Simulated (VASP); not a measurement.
BPO4 (sg82): computed properties

These are PBEsol GGA, VASP's PBE PAW potentials (set 64) (plane waves; VASP) values and carry that method's errors.

```json
{
  "space_group": "I-4 (82)",
  "cell": "a = b = 4.385 Å, c = 6.685 Å, α = β = γ = 90.00°",
  "volume_per_atom": "10.71 Å³/atom",
  "band gap (over mesh and band path)": "7.30 eV",
  "smallest direct gap (over mesh and band path)": "7.48 eV",
  "band_edge_character": "indirect, M to Γ",
  "density": "2.73 g/cm³"
}
```

BO4P is modelled in the tetragonal space group I-4 (No. 82), Pearson symbol tI12. Conventional cell: a = 4.3854 Å, b = 4.3854 Å, c = 6.6850 Å, α = 90.00°, β = 90.00°, γ = 90.00°. B on 2c is surrounded by 4 O at 1.466 Å (tetrahedral). P on 2a is surrounded by 4 O at 1.538 Å (tetrahedral). O on 8g is surrounded by 1 B at 1.466 Å and 1 P at 1.538 Å (bent). (Neighbours: up to the widest gap in distance over summed covalent radii, below 1.35, at either atom.)
(The calculation used a cell of 6 atoms; values per cell refer to that cell.)

The compound is BPO4 in the sg82 structure. It was relaxed first. Symmetry was kept, so distortions that lower it aren't found.
